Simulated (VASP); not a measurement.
Method: PBE GGA, VASP's PBE PAW potentials (set 64) (plane waves; VASP).

VASP input:

**INCAR**
```
# general
SYSTEM  = TiO2
PREC    = Accurate
ENCUT   = 400
LREAL   = .FALSE.
LASPH   = .TRUE.

# electronic loop
EDIFF   = 1E-6
NELM    = 100
ALGO    = Normal
LMAXMIX = 4

# smearing
ISMEAR  = -1
SIGMA   = 0.05

# functional
GGA     = PE

# ions
ISIF    = 2

# output
LWAVE   = .FALSE.
LCHARG  = .FALSE.
```

KPOINTS:
```
Automatic mesh
0
G
  5 5 5
0 0 0
```

File POSCAR:
```
TiO2
1
   -1.9094260000     1.9094260000     4.8536620000
    1.9094260000    -1.9094260000     4.8536620000
    1.9094260000     1.9094260000    -4.8536620000
Ti O
2 4
Direct
  0.0000000000   0.0000000000   0.0000000000
  0.7500000000   0.2500000000   0.5000000000
  0.9571500000   0.4571500000   0.5000000000
  0.2071500000   0.2071500000   0.0000000000
  0.7928500000   0.7928500000   0.0000000000
  0.5428500000   0.0428500000   0.5000000000
```

POTCAR, in this order: Ti_sv O (PBE.64 set). Program: vasp_std.

The run wrote:

File OUTCAR:
```
 ion  position               nearest neighbor table
   1  0.000  0.000  0.000-   6 1.95   3 1.95   6 1.95   3 1.95   4 2.01   5 2.01
   2  0.750  0.250  0.500-   5 1.95   4 1.95   5 1.95   4 1.95   3 2.01   6 2.01
   3  0.957  0.457  0.500-   1 1.95   1 1.95   2 2.01
   4  0.207  0.207  0.000-   2 1.95   2 1.95   1 2.01
   5  0.793  0.793  0.000-   2 1.95   2 1.95   1 2.01
   6  0.543  0.043  0.500-   1 1.95   1 1.95   2 2.01
  LATTYP: Found a body centered tetragonal cell.
 ALAT       =     3.8188520000
 C/A-ratio  =     2.5419482085
 Subroutine PRICEL returns:
 Original cell was already a primitive cell.
 Subroutine GETGRP returns: Found 16 space group operations
The static configuration has the point symmetry D_2d.
 The point group associated with its full space group is D_4h.
The dynamic configuration has the point symmetry D_2d.
 Subroutine INISYM returns: Found 16 space group operations
 Subroutine IBZKPT returns following result:
 Found     18 irreducible k-points:

 Following reciprocal coordinates:
            Coordinates               Weight
  0.000000  0.000000  0.000000      1.000000
  0.200000 -0.000000  0.000000      8.000000
  0.400000  0.000000 -0.000000      8.000000
...
```

OSZICAR:
```
       N       E                     dE             d eps       ncg     rms          rms(c)
DAV:   1     0.605233715868E+03    0.60523E+03   -0.21749E+04  1008   0.167E+03
DAV:   2     0.225824814561E+02   -0.58265E+03   -0.56378E+03  1188   0.517E+02
DAV:   3    -0.668452152493E+02   -0.89428E+02   -0.88699E+02  1488   0.194E+02
DAV:   4    -0.710978496458E+02   -0.42526E+01   -0.42486E+01  1376   0.426E+01
DAV:   5    -0.712977198405E+02   -0.19987E+00   -0.19984E+00  1360   0.705E+00    0.315E+01
DAV:   6    -0.544990348888E+02    0.16799E+02   -0.12105E+02  1324   0.101E+02    0.120E+01
DAV:   7    -0.540166067233E+02    0.48243E+00   -0.17719E+01  1316   0.323E+01    0.758E+00
DAV:   8    -0.540885169875E+02   -0.71910E-01   -0.44212E+00  1316   0.189E+01    0.414E+00
DAV:   9    -0.539036528814E+02    0.18486E+00   -0.17941E+00  1368   0.113E+01    0.105E+00
DAV:  10    -0.539118265039E+02   -0.81736E-02   -0.12657E-01  1256   0.256E+00    0.393E-01
DAV:  11    -0.539095060616E+02    0.23204E-02   -0.18709E-02  1252   0.958E-01    0.594E-02
DAV:  12    -0.539097645941E+02   -0.25853E-03   -0.17526E-03  1300   0.431E-01    0.130E-01
DAV:  13    -0.539096015025E+02    0.16309E-03   -0.71986E-04  1404   0.243E-01    0.261E-02
DAV:  14    -0.539096039345E+02   -0.24321E-05   -0.81797E-05  1440   0.739E-02    0.111E-02
DAV:  15    -0.539096043852E+02   -0.45063E-06   -0.84976E-06  1284   0.274E-02
   1 F= -.53909604E+02 E0= -.53909604E+02  d E =-.116493E-09
```

OUTCAR:
```
------------------------ aborting loop because EDIFF is reached ----------------------------------------
  FORCE on cell =-STRESS in cart. coord.  units (eV):
  Direction    XX          YY          ZZ          XY          YZ          ZX
  --------------------------------------------------------------------------------------
  Total       -3.4631862     -3.4631862     -3.5531738      0.0000000      0.0000000      0.0000000
  in kB      -78.3882980    -78.3882980    -80.4251446      0.0000000      0.0000000      0.0000000
  external PRESSURE =     -79.0672469 kB  Pullay stress =       0.0000000 kB
  volume of cell :       70.78
      direct lattice vectors                 reciprocal lattice vectors
    -1.909426000  1.909426000  4.853662000     0.000000000  0.261858799  0.103015002
     1.909426000 -1.909426000  4.853662000     0.261858799  0.000000000  0.103015002
     1.909426000  1.909426000 -4.853662000     0.261858799  0.261858799  0.000000000
 POSITION                                       TOTAL-FORCE (eV/Angst)
 -----------------------------------------------------------------------------------
      0.00000      0.00000      0.00000         0.000000      0.000000     -0.000000
     -0.00000      1.90943      2.42683         0.000000      0.000000     -0.000000
     -0.00000      1.90943      4.43770        -0.000000      0.000000     -0.088179
      0.00000      0.00000      2.01087         0.000000     -0.000000     -0.088179
      0.00000      0.00000      7.69645         0.000000     -0.000000      0.088179
      0.00000      1.90943      0.41596        -0.000000      0.000000      0.088179
 -----------------------------------------------------------------------------------
    total drift:                               -0.000000      0.000000      0.000000
  FREE ENERGIE OF THE ION-ELECTRON SYSTEM (eV)
  ---------------------------------------------------
  free  energy   TOTEN  =       -53.9096043852 eV

  energy  without entropy=      -53.9096043851  energy(sigma->0) =      -53.90960439
```
(Selected blocks of OUTCAR.)

At this cut-off the stress carries a Pulay error, which pulls relaxed volumes low.

The structure comes from a computed database's TiO2 entry; how it stands against other phases isn't given here. The cell was not relaxed at this level. The k-mesh is coarse (spacing up to 0.47 per Å, 2π included), so the numbers may not be converged in it. The run is one of a series of settings (KPOINTS 5×5×5 Γ-centred mesh against the base run), some of them coarse on purpose.
